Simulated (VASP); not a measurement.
All values below come from PBEsol GGA, VASP's PBE PAW potentials (set 64) (plane waves; VASP).

VASP ran on this input.

File POSCAR:
```
AgF
1
    0.0000000000     2.4400640705     2.4400640705
    2.4400640705     0.0000000000     2.4400640705
    2.4400640705     2.4400640705     0.0000000000
Ag F
1 1
Direct
  0.0000000000   0.0000000000   0.0000000000
  0.5000000000   0.5000000000   0.5000000000
```

### INCAR
```
ALGO=Normal
EDIFF=1E-6
EDIFFG=-0.01
ENCUT=520
GGA=PS
IBRION=2
ISIF=3
ISMEAR=1
LASPH=.TRUE.
LCHARG=.FALSE.
LMAXMIX=4
LREAL=.FALSE.
LWAVE=.FALSE.
NELM=100
NSW=60
PREC=Accurate
SIGMA=0.1
SYSTEM=AgF
```

KPOINTS:
```
Automatic mesh
0
Gamma
12 12 12
0 0 0
```

POTCAR, in this order: Ag F (PBE.64 set). Program: vasp_std.

Output of the run:

**OUTCAR**
```
 ion  position               nearest neighbor table
   1  0.000  0.000  0.000-   2 2.44   2 2.44   2 2.44   2 2.44   2 2.44   2 2.44
   2  0.500  0.500  0.500-   1 2.44   1 2.44   1 2.44   1 2.44   1 2.44   1 2.44
  LATTYP: Found a face centered cubic cell.
 ALAT       =     4.8801281410
 Subroutine PRICEL returns:
 Original cell was already a primitive cell.
 Subroutine GETGRP returns: Found 48 space group operations
The static configuration has the point symmetry O_h .
The dynamic configuration has the point symmetry O_h .
 Subroutine INISYM returns: Found 48 space group operations
 Subroutine IBZKPT returns following result:
 Found     72 irreducible k-points:

 Following reciprocal coordinates:
            Coordinates               Weight
  0.000000  0.000000  0.000000      1.000000
  0.083333  0.000000  0.000000      8.000000
  0.166667  0.000000  0.000000      8.000000
  0.250000  0.000000  0.000000      8.000000
  0.333333  0.000000  0.000000      8.000000
  0.416667  0.000000  0.000000      8.000000
  0.500000  0.000000  0.000000      4.000000
  0.083333  0.083333  0.000000      6.000000
  0.166667  0.083333  0.000000     24.000000
  0.250000  0.083333  0.000000     24.000000
  0.333333  0.083333  0.000000     24.000000
  0.416667  0.083333  0.000000     24.000000
  0.500000  0.083333  0.000000     24.000000
 -0.416667  0.083333  0.000000     24.000000
 -0.333333  0.083333  0.000000     24.000000
 -0.250000  0.083333  0.000000     24.000000
 -0.166667  0.083333  0.000000     24.000000
 -0.083333  0.083333  0.000000     12.000000
  0.166667  0.166667  0.000000      6.000000
  0.250000  0.166667  0.000000     24.000000
  0.333333  0.166667  0.000000     24.000000
  0.416667  0.166667  0.000000     24.000000
  0.500000  0.166667  0.000000     24.000000
 -0.416667  0.166667  0.000000     24.000000
...
```

OSZICAR:
```
       N       E                     dE             d eps       ncg     rms          rms(c)
DAV:   1     0.101708874718E+03    0.10171E+03   -0.99337E+03  1976   0.133E+03
DAV:   2    -0.444302375413E+01   -0.10615E+03   -0.98176E+02  2152   0.288E+02
DAV:   3    -0.762151626165E+01   -0.31785E+01   -0.31665E+01  2027   0.544E+01
DAV:   4    -0.763352813649E+01   -0.12012E-01   -0.12011E-01  2022   0.359E+00
DAV:   5    -0.763360232037E+01   -0.74184E-04   -0.74184E-04  2012   0.289E-01    0.588E+00
DAV:   6    -0.700869487350E+01    0.62491E+00   -0.21853E+00  2017   0.209E+01    0.467E+00
DAV:   7    -0.696739190973E+01    0.41303E-01   -0.18083E-01  1882   0.683E+00    0.279E+00
DAV:   8    -0.695730618654E+01    0.10086E-01   -0.66781E-02  1932   0.306E+00    0.731E-01
DAV:   9    -0.695503490667E+01    0.22713E-02   -0.60746E-03  1967   0.108E+00    0.710E-02
DAV:  10    -0.695509666250E+01   -0.61756E-04   -0.23509E-04  1902   0.157E-01    0.603E-02
DAV:  11    -0.695510846096E+01   -0.11798E-04   -0.14461E-05  1992   0.596E-02    0.178E-02
DAV:  12    -0.695510747698E+01    0.98399E-06   -0.35478E-06  1912   0.220E-02
   1 F= -.69551075E+01 E0= -.69555278E+01  d E =-.695511E+01
```

### OUTCAR
```
------------------------ aborting loop because EDIFF is reached ----------------------------------------
  FORCE on cell =-STRESS in cart. coord.  units (eV):
  Direction    XX          YY          ZZ          XY          YZ          ZX
  --------------------------------------------------------------------------------------
  Total        0.0043875      0.0043875      0.0043875     -0.0000000      0.0000000     -0.0000000
  in kB        0.2419327      0.2419327      0.2419327     -0.0000000      0.0000000     -0.0000000
  external PRESSURE =       0.2419327 kB  Pullay stress =       0.0000000 kB
  volume of cell :       29.06
      direct lattice vectors                 reciprocal lattice vectors
     0.000000000  2.440064071  2.440064071    -0.204912652  0.204912652  0.204912652
     2.440064071  0.000000000  2.440064071     0.204912652 -0.204912652  0.204912652
     2.440064071  2.440064071  0.000000000     0.204912652  0.204912652 -0.204912652
 POSITION                                       TOTAL-FORCE (eV/Angst)
 -----------------------------------------------------------------------------------
      0.00000      0.00000      0.00000         0.000000      0.000000      0.000000
      2.44006      2.44006      2.44006        -0.000000     -0.000000     -0.000000
 -----------------------------------------------------------------------------------
    total drift:                                0.000000      0.000000      0.000000
  FREE ENERGIE OF THE ION-ELECTRON SYSTEM (eV)
  ---------------------------------------------------
  free  energy   TOTEN  =        -6.9551074770 eV

  energy  without entropy=       -6.9563683348  energy(sigma->0) =       -6.95552776

 reached required accuracy - stopping structural energy minimisation
```
(Selected blocks of OUTCAR.)

The structure was generated: AgF was put into the rock salt type (Fm-3m), which need not be its known phase. It was relaxed first, which changed the volume by +40 %. The start is the result of an earlier pass.
